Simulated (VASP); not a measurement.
# CaP2Ru2: structure and properties in VASP, part 2 of 4

Aim: relax CaP2Ru2 with rev-vdW-DF2, compute its properties on that cell and hold them against experiment. The start is a computed cell from the Materials Project.

VASP 6.6.1; rev-vdW-DF2; plane waves and PAW (Ca_sv, P, Ru_pv).

So far. Step 2 (Full relaxation (rev-vdW-DF2)): It ends with a largest force of 0.002 eV/Å and a pressure of -0.06 GPa. The relaxed cell has a = 4.054, c = 9.718 Å (conventional setting).

**3. Second relaxation**

A relaxation keeps the plane waves of the cell it began with, so it is repeated from the new cell, on a basis made for it.

File INCAR:

```
SYSTEM = CaP2Ru2
PREC = Accurate
ENCUT = 400
EDIFF = 1E-06
NELM = 100
ISMEAR = 0
SIGMA = 0.05
LREAL = .FALSE.
ALGO = Normal
GGA = MK
AGGAC = 0
LUSE_VDW = .TRUE.
PARAM1 = 0.1234
PARAM2 = 0.711357
ZAB_VDW = -1.8867
LASPH = .TRUE.
NBANDS = 30
LORBIT = 11
LWAVE = .FALSE.
LCHARG = .FALSE.
KPAR = 4
IBRION = 2
NSW = 60
ISIF = 3
EDIFFG = -0.01
```

File POSCAR:

```
CaP2Ru2
1.0
   -4.0543119472      0.0000000000      0.0000000000
    0.0000000000      4.0543119472      0.0000000000
    2.0271559736     -2.0271559736     -4.8590505950
Ca P Ru
1 2 2
Direct
    0.0000000000      0.0000000000      0.0000000000
    0.3690915039      0.3690915039      0.7381830079
    0.6309084961      0.6309084961      0.2618169921
    0.7500000000      0.2500000000      0.5000000000
    0.2500000000      0.7500000000      0.5000000000
```

File KPOINTS:

```
Automatic mesh
0
Gamma
7 7 7
0 0 0
```

PAW data sets: Ca_sv, P and Ru_pv (PBE family, release 64).

Command:

```
> mpirun -np 4 vasp_std
```

Log:

```text
[banner, memory and clock lines left out]
running    4 mpi-ranks, on    1 nodes
 distrk:  each k-point on    1 cores,    4 groups
 distr:  one band on    1 cores,    1 groups

 POSCAR found type information on POSCAR CaP Ru
 POSCAR found :  3 types and       5 ions
 [... a notice as in an earlier step ...]

 [... a notice as in an earlier step ...]

 LDA part: xc-table for (Slater+PW92), standard interpolation
 POSCAR, INCAR and KPOINTS ok, starting setup
 FFT: planning ... GRIDC
 FFT: planning ... GRID_SOFT
 FFT: planning ... GRID
 WAVECAR not read
 entering main loop
       N       E                     dE             d eps       ncg     rms          rms(c)
DAV:   1     0.419875949320E+03    0.41988E+03   -0.23289E+04  2488   0.133E+03
DAV:   2    -0.819275711101E+01   -0.42807E+03   -0.41338E+03  2614   0.413E+02
DAV:   3    -0.267768357790E+02   -0.18584E+02   -0.18091E+02  3322   0.804E+01
DAV:   4    -0.274387666992E+02   -0.66193E+00   -0.65991E+00  3778   0.122E+01
DAV:   5    -0.274490873731E+02   -0.10321E-01   -0.10318E-01  3144   0.150E+00    0.230E+01
DAV:   6    -0.265189366727E+02    0.93015E+00   -0.98769E+00  2948   0.199E+01    0.690E+00
DAV:   7    -0.262158183367E+02    0.30312E+00   -0.25310E+00  2856   0.103E+01    0.627E+00
DAV:   8    -0.261487174323E+02    0.67101E-01   -0.29674E-01  2832   0.368E+00    0.926E-01
DAV:   9    -0.261461214422E+02    0.25960E-02   -0.33973E-02  3520   0.928E-01    0.271E-01
DAV:  10    -0.261457278246E+02    0.39362E-03   -0.36640E-03  3072   0.370E-01    0.129E-01
DAV:  11    -0.261457722102E+02   -0.44386E-04   -0.38110E-04  3394   0.956E-02    0.568E-02
DAV:  12    -0.261457894998E+02   -0.17290E-04   -0.37870E-05  3048   0.350E-02    0.203E-02
DAV:  13    -0.261457885013E+02    0.99852E-06   -0.86482E-06  2924   0.169E-02
   1 F= -.26145789E+02 E0= -.26144946E+02  d E =-.261458E+02
 curvature:   0.00 expect dE= 0.000E+00 dE for cont linesearch  0.000E+00
 trial: gam= 0.00000 g(F)=  0.230E-06 g(S)=  0.972E-04 ort = 0.000E+00 (trialstep = 0.100E+01)
 search vector abs. value=  0.974E-04
 bond charge predicted
       N       E                     dE             d eps       ncg     rms          rms(c)
DAV:   1    -0.261479235169E+02   -0.21340E-02   -0.39071E-02  2604   0.174E+00    0.403E-01
DAV:   2    -0.261463032631E+02    0.16203E-02   -0.17306E-02  2710   0.929E-01    0.169E-01
DAV:   3    -0.261457913473E+02    0.51192E-03   -0.19988E-03  2728   0.312E-01    0.468E-02
DAV:   4    -0.261457641609E+02    0.27186E-04   -0.38945E-04  3234   0.101E-01    0.162E-02
DAV:   5    -0.261457642316E+02   -0.70720E-07   -0.41340E-05  3308   0.351E-02    0.135E-02
DAV:   6    -0.261457677313E+02   -0.34997E-05   -0.32969E-06  2872   0.917E-03    0.565E-03
DAV:   7    -0.261457698093E+02   -0.20780E-05   -0.17582E-06  2710   0.610E-03    0.149E-03
DAV:   8    -0.261457698372E+02   -0.27869E-07   -0.36474E-07  1818   0.380E-03
   2 F= -.26145770E+02 E0= -.26144933E+02  d E =0.186641E-04
 trial-energy change:    0.000019  1 .order    0.000012   -0.000097    0.000122
 step:   0.4017(harm=  0.4445)  dis= 0.00003  next Energy=   -26.145808 (dE=-0.191E-04)
 bond charge predicted
       N       E                     dE             d eps       ncg     rms          rms(c)
DAV:   1    -0.261465820632E+02   -0.81225E-03   -0.14049E-02  2544   0.104E+00    0.239E-01
DAV:   2    -0.261460065222E+02    0.57554E-03   -0.62291E-03  2692   0.558E-01    0.101E-01
DAV:   3    -0.261458202386E+02    0.18628E-03   -0.71664E-04  2668   0.186E-01    0.279E-02
DAV:   4    -0.261458085593E+02    0.11679E-04   -0.13883E-04  3202   0.600E-02    0.971E-03
DAV:   5    -0.261458073517E+02    0.12076E-05   -0.14681E-05  3248   0.210E-02    0.805E-03
DAV:   6    -0.261458070911E+02    0.26056E-06   -0.98595E-07  2074   0.555E-03
   3 F= -.26145807E+02 E0= -.26144966E+02  d E =-.185898E-04
 curvature:  -0.22 expect dE=-0.344E-05 dE for cont linesearch -0.316E-06
 trial: gam= 0.00000 g(F)=  0.900E-05 g(S)=  0.655E-05 ort =-0.118E-04 (trialstep = 0.880E+00)
 search vector abs. value=  0.156E-04
 reached required accuracy - stopping structural energy minimisation
```

Elapsed: 79 s, on 4 MPI ranks of Intel Xeon 6975P-C (Granite Rapids), shared host; peak memory 1.7 GiB; 5.2 min of CPU time.

OUTCAR, selected parts (step 3):

```text
  LATTYP: Found a body centered tetragonal cell.
 ALAT       =     4.0543119472
 C/A-ratio  =     2.3969791463

The static configuration has the point symmetry D_4h.

 Found     40 irreducible k-points:

   ENCUT  =  400.0 eV  29.40 Ry    5.42 a.u.   6.61  6.61  9.20*2*pi/ulx,y,z

   NELECT =      48.0000    total number of electrons

 E-fermi :   9.1131

 k-point     1 :       0.0000    0.0000    0.0000
  band No.  band energies     occupation
    ...
     20       7.7108      2.00000
     21       7.8437      2.00000
     22       8.5286      2.00000
     23       8.7235      2.00000
     24       8.7235      2.00000
     25       9.9347      0.00000
     26      10.2505      0.00000
     27      11.2703      0.00000
     28      11.2703      0.00000
     29      12.0208      0.00000
    ...

 k-point     2 :       0.1429    0.0000   -0.0000
  band No.  band energies     occupation
    ...
     20       7.5719      2.00000
     21       7.7590      2.00000
     22       8.2276      2.00000
     23       8.4250      2.00000
     24       8.5618      2.00000
     25       9.7675      0.00000
     26      10.3604      0.00000
     27      11.0285      0.00000
     28      11.5970      0.00000
     29      12.4113      0.00000
    ...

Total vdW correction in eV:      6.1664793

  Total        0.0180092      0.0180092     -0.0055243      0.0000000      0.0000000      0.0000000
  in kB        0.3614993      0.3614993     -0.1108892      0.0000000      0.0000000      0.0000000
  external PRESSURE =       0.2040365 kB  Pullay stress =       0.0000000 kB

  energy-cutoff  :      400.00
  volume of cell :       79.82
      direct lattice vectors                 reciprocal lattice vectors
    -4.053539186  0.000000000  0.000000000    -0.246697998 -0.000000000 -0.102929620
     0.000000000  4.053539186 -0.000000000    -0.000000000  0.246697998 -0.102929620
     2.026769593 -2.026769593 -4.857688173    -0.000000000 -0.000000000 -0.205859241

 POSITION                                       TOTAL-FORCE (eV/Angst)
 -----------------------------------------------------------------------------------
      0.00000      0.00000     -0.00000        -0.000000     -0.000000      0.000000
      0.00000     -0.00000     -3.58589         0.000000     -0.000000     -0.009660
     -2.02677      2.02677     -1.27180        -0.000000      0.000000      0.009660
     -2.02677      0.00000     -2.42884         0.000000      0.000000      0.000000
      0.00000      2.02677     -2.42884        -0.000000     -0.000000     -0.000000
 -----------------------------------------------------------------------------------
    total drift:                               -0.000000      0.000000     -0.000000

  FREE ENERGIE OF THE ION-ELECTRON SYSTEM (eV)
  ---------------------------------------------------
  free  energy   TOTEN  =       -26.1458070911 eV

  energy  without entropy=      -26.1441254957  energy(sigma->0) =      -26.14496629

Total vdW correction in eV:      6.1664708

 total charge
# of ion       s       p       d       tot
------------------------------------------
    1        2.040   5.852   0.305   8.198
    2        1.020   1.420   0.000   2.441
    3        1.020   1.420   0.000   2.441
    4        0.334   6.294   6.251  12.879
    5        0.334   6.294   6.251  12.879
--------------------------------------------------
tot          4.748  21.280  12.808  38.837

[... 4 parts as in an earlier step ...]

[... 7 further parts left out ...]
```

Little changed from the start: no atom moved by 0.005 Å and no cell edge by 0.1 %.

Numbers from this step:

```yaml
energy_at_zero_smearing: -26.14 eV
fermi_energy: 9.113 eV
pressure: 0.02040 GPa
scf_cycles_over_all_ionic_steps: 27
```

It ends with a largest force of 0.010 eV/Å and a pressure of 0.02 GPa. The volume moved by only 0.07 %, so the volume is settled.

**4. Density, ELF and potential (rev-vdW-DF2)**

A single point on the relaxed cell gives a clean self-consistent state, with density, ELF and potential written out.

Edit INCAR of step 3 so:

```diff
@@ -19,7 +19,5 @@
 LWAVE = .FALSE.
-LCHARG = .FALSE.
-KPAR = 4
-IBRION = 2
-NSW = 60
-ISIF = 3
-EDIFFG = -0.01
+LCHARG = .TRUE.
+ISIF = 2
+LELF = .TRUE.
+LVHAR = .TRUE.
```

File POSCAR:

```
CaP2Ru2
1.0
   -4.0535391856      0.0000000000      0.0000000000
    0.0000000000      4.0535391856      0.0000000000
    2.0267695928     -2.0267695928     -4.8576881732
Ca P Ru
1 2 2
Direct
    0.0000000000      0.0000000000      0.0000000000
    0.3690945770      0.3690945770      0.7381891541
    0.6309054230      0.6309054230      0.2618108459
    0.7500000000      0.2500000000      0.5000000000
    0.2500000000      0.7500000000      0.5000000000
```

KPOINTS is that of step 3.

Command:

```
> mpirun -np 4 vasp_std
```

Log:

```text
[banner, memory and clock lines left out]
running    4 mpi-ranks, on    1 nodes
 distrk:  each k-point on    4 cores,    1 groups
 distr:  one band on    1 cores,    4 groups

 POSCAR found type information on POSCAR CaP Ru
 POSCAR found :  3 types and       5 ions
 [... a notice as in an earlier step ...]

 [... a notice as in an earlier step ...]

 LDA part: xc-table for (Slater+PW92), standard interpolation
|                                                                             |
|           W    W    AA    RRRRR   N    N  II  N    N   GGGG   !!!           |
|           W    W   A  A   R    R  NN   N  II  NN   N  G    G  !!!           |
|           W    W  A    A  R    R  N N  N  II  N N  N  G       !!!           |
|           W WW W  AAAAAA  RRRRR   N  N N  II  N  N N  G  GGG   !            |
|           WW  WW  A    A  R   R   N   NN  II  N   NN  G    G                |
|           W    W  A    A  R    R  N    N  II  N    N   GGGG   !!!           |
|                                                                             |
|     The number of bands has been changed from the values supplied in        |
|     The orbitals not found in the WAVECAR file will be initialized with     |
|     random numbers, which is usually adequate. For correlated               |
|     calculations, however, you should redo the groundstate calculation.     |
|     I found NBANDS = 30. Now, NBANDS = 32.                                  |
|                                                                             |

 POSCAR, INCAR and KPOINTS ok, starting setup
 FFT: planning ... GRIDC
 FFT: planning ... GRID_SOFT
 FFT: planning ... GRID
 WAVECAR not read
 entering main loop
       N       E                     dE             d eps       ncg     rms          rms(c)
DAV:   1     0.420986966121E+03    0.42099E+03   -0.23062E+04  2704   0.125E+03
DAV:   2    -0.102600840339E+02   -0.43125E+03   -0.41429E+03  2848   0.396E+02
DAV:   3    -0.268304125263E+02   -0.16570E+02   -0.16220E+02  3448   0.757E+01
DAV:   4    -0.274427370216E+02   -0.61232E+00   -0.61072E+00  4096   0.114E+01
DAV:   5    -0.274498779634E+02   -0.71409E-02   -0.71387E-02  3312   0.125E+00    0.230E+01
DAV:   6    -0.265165816556E+02    0.93330E+00   -0.84480E+00  3152   0.187E+01    0.684E+00
DAV:   7    -0.262159320346E+02    0.30065E+00   -0.21395E+00  3048   0.973E+00    0.629E+00
DAV:   8    -0.261487005980E+02    0.67231E-01   -0.27251E-01  3096   0.345E+00    0.895E-01
DAV:   9    -0.261460751190E+02    0.26255E-02   -0.27472E-02  3712   0.830E-01    0.270E-01
DAV:  10    -0.261456599320E+02    0.41519E-03   -0.33593E-03  3368   0.338E-01    0.132E-01
DAV:  11    -0.261457016692E+02   -0.41737E-04   -0.37353E-04  3680   0.891E-02    0.586E-02
DAV:  12    -0.261457189464E+02   -0.17277E-04   -0.33343E-05  3304   0.332E-02    0.203E-02
DAV:  13    -0.261457176359E+02    0.13105E-05   -0.97573E-06  3008   0.190E-02    0.643E-03
DAV:  14    -0.261457177664E+02   -0.13049E-06   -0.98259E-07  2144   0.506E-03
   1 F= -.26145718E+02 E0= -.26144877E+02  d E =-.168146E-02
```

It took 17 s on 4 MPI ranks; peak memory 0.99 GiB; 66 s of CPU time.

OUTCAR, selected parts (step 4):

```text
  LATTYP: Found a body centered tetragonal cell.
 ALAT       =     4.0535391856
 C/A-ratio  =     2.3967638899

The static configuration has the point symmetry D_4h.

 Found     40 irreducible k-points:

   k-points           NKPTS =     40   k-points in BZ     NKDIM =     40   number of bands    NBANDS=     32

   NELECT =      48.0000    total number of electrons

 E-fermi :   9.1131

 k-point     1 :       0.0000    0.0000    0.0000
  band No.  band energies     occupation
    ...
     20       7.7109      2.00000
     21       7.8437      2.00000
     22       8.5286      2.00000
     23       8.7235      2.00000
     24       8.7235      2.00000
     25       9.9346      0.00000
     26      10.2505      0.00000
     27      11.2704      0.00000
     28      11.2704      0.00000
     29      12.0212      0.00000
    ...

 k-point     2 :       0.1429    0.0000    0.0000
  band No.  band energies     occupation
    ...
     20       7.5719      2.00000
     21       7.7590      2.00000
     22       8.2276      2.00000
     23       8.4251      2.00000
     24       8.5618      2.00000
     25       9.7674      0.00000
     26      10.3604      0.00000
     27      11.0286      0.00000
     28      11.5970      0.00000
     29      12.4116      0.00000
    ...

Total vdW correction in eV:      6.1664608

  Total        0.0117433      0.0117433     -0.0117480      0.0000000      0.0000000      0.0000000
  in kB        0.2357229      0.2357229     -0.2358172      0.0000000      0.0000000      0.0000000
  external PRESSURE =       0.0785429 kB  Pullay stress =       0.0000000 kB

  energy-cutoff  :      400.00
  volume of cell :       79.82
      direct lattice vectors                 reciprocal lattice vectors
    -4.053539186  0.000000000  0.000000000    -0.246697998  0.000000000 -0.102929620
     0.000000000  4.053539186  0.000000000     0.000000000  0.246697998 -0.102929620
     2.026769593 -2.026769593 -4.857688173     0.000000000  0.000000000 -0.205859241

 POSITION                                       TOTAL-FORCE (eV/Angst)
 -----------------------------------------------------------------------------------
      0.00000      0.00000      0.00000         0.000000      0.000000      0.000000
      0.00000     -0.00000     -3.58589         0.000000      0.000000     -0.009518
     -2.02677      2.02677     -1.27180         0.000000      0.000000      0.009518
     -2.02677      0.00000     -2.42884         0.000000      0.000000     -0.000000
      0.00000      2.02677     -2.42884        -0.000000     -0.000000      0.000000
 -----------------------------------------------------------------------------------
    total drift:                               -0.000000      0.000000     -0.000000

  FREE ENERGIE OF THE ION-ELECTRON SYSTEM (eV)
  ---------------------------------------------------
  free  energy   TOTEN  =       -26.1457177664 eV

  energy  without entropy=      -26.1440363070  energy(sigma->0) =      -26.14487704

Total vdW correction in eV:      6.1664691

 total charge
# of ion       s       p       d       tot
------------------------------------------
    1        2.040   5.852   0.306   8.198
    2        1.020   1.420   0.000   2.441
    3        1.020   1.420   0.000   2.441
    4        0.334   6.294   6.251  12.879
    5        0.334   6.294   6.251  12.879
--------------------------------------------------
tot          4.748  21.280  12.808  38.837

[... 4 parts as in an earlier step ...]

[... 6 further parts left out ...]
```

Numbers from this step:

```
SCF cycles : 14
bands      : 32
pressure   : 0.007854 GPa
```

Valence electrons inside each PAW sphere by angular momentum. Sphere charges, by row:

```
atom  s (e)  p (e)  d (e)  tot (e)
 Ca1   2.04  5.852  0.306    8.198
  P2   1.02   1.42      0    2.441
  P3   1.02   1.42      0    2.441
 Ru4  0.334  6.294  6.251    12.88
 Ru5  0.334  6.294  6.251    12.88
```

Electrostatic potential energy in the ac plane of the conventional cell at fractional y = 0.000, with atoms of Ca and P and Ru within 0.2 Å of it. With pseudopotentials it is smooth inside the atoms' cores, unlike the true potential.

Ten even steps from '0' (-77 eV) to '9' (2 eV), each cell a mean:
```
56789999999765
77899999999877
89999999999998
99999877789999
99997533458999
99985311247999
78986321247988
13688654578851
00489988999720
01589999999730
57899999999986
99999999999999
88999999999998
24799999999863
00489999999720
00489877789720
35787533458874
99985311247999
99996321247999
99998654579999
99999988999999
88899999999988
66789999999876
45689999998765
```
Columns run along a (4.1 Å; values clipped at the 3rd and 97th percentile), rows up along c (9.7 Å), edges of the conventional cell, whose origin can differ from the input's. Atoms in or near the plane, at fractional coordinates: Ca at (0.00, 0.00), P at (0.00, 0.63), P at (0.00, 0.37), Ru at (0.50, 0.75), Ru at (0.50, 0.25).

Valence density in the ac plane of the conventional cell at fractional y = 0.000, with atoms of Ca and P and Ru within 0.2 Å of it. It is the smooth field of the valence electrons, not physical close to the nuclei.

Ten even steps from '_' (-0.2 e/Å³) to '@' (7.9 e/Å³), each cell a mean:
```
**++::________________..--**
::..____________________..::
____________________________
____________......__________
________..--++**==::________
________::**@@@@%%==..______
________::++%%@@##--..______
__..........----::........__
____..________________..____
____________________________
..__________________________
____________________________
____________________________
____________________________
____..______________________
____....__........____....__
__....__..--++**==::..__..__
________::**@@@@%%==..______
________..++%%@@##--..______
__________..----::..________
____________________________
..__________________________
==--..__________________::--
##**--________________..==##
```
Columns run along a (4.1 Å), rows up along c (9.7 Å), edges of the conventional cell, whose origin can differ from the input's. Atoms in or near the plane, at fractional coordinates: Ca at (0.00, 0.00), P at (0.00, 0.63), P at (0.00, 0.37), Ru at (0.50, 0.75), Ru at (0.50, 0.25).

ELF in the ac plane of the conventional cell at fractional y = 0.000, with atoms of Ca and P and Ru within 0.2 Å of it. It is the smooth field of the valence electrons, not physical close to the nuclei.

Ten even steps from '_' (0.04) to '@' (0.80), each cell a mean:
```
##%%%%==____....____..##%%##
%%##++..__..::--::..__::**%%
....__..::--------::..____..
____..::::----------::::..__
::::::::--======++==--::::::
====----====..__::++------==
####**======::..--++==++**##
++##%%##============++%%%%**
::++%%@@**--------==##@@##==
++##@@@@**==------++%%@@%%**
@@@@%%##==--::::::--++##@@@@
@@%%**--::..____....::++##%%
@@@@##++--........::--**%%@@
@@@@@@%%**==------==##%%@@@@
--**%%@@**==------++%%@@##==
--**@@%%++--------==**@@%%==
**##%%++==============##%%##
****++--====..__::++--==++**
----::::====::..--++--::----
....::::--========--::::::..
____..::::----------::..____
++--..__..::------::....::==
%%%%##::__..::::..____==%%%%
**%%%%++____________::##%%##
```
Columns run along a (4.1 Å), rows up along c (9.7 Å), edges of the conventional cell, whose origin can differ from the input's. Atoms in or near the plane, at fractional coordinates: Ca at (0.00, 0.00), P at (0.00, 0.63), P at (0.00, 0.37), Ru at (0.50, 0.75), Ru at (0.50, 0.25).

In this run the pressure is 0.01 GPa, small enough to go on.

[end of part 2 of 4]

[Lines on the potential files, build, host, timing and source positions are cut from VASP's logs without a mark.]

[Logs are printed without paths, hosts, clocks, repeated set-up lines and the standing remarks that a program may print on its own settings, such as how far it seeks lower states.]

[Hosts, paths, dates, database ids (printed as entryN), source tags and the programs' standing remarks are cut or masked in the printed files.]

[A measured line is paired with the nearest computed mode of its activity, which favours agreement.]

[In band tables of VASP the shares of atoms and orbitals are scaled to a sum of 1 inside the atoms' spheres.]
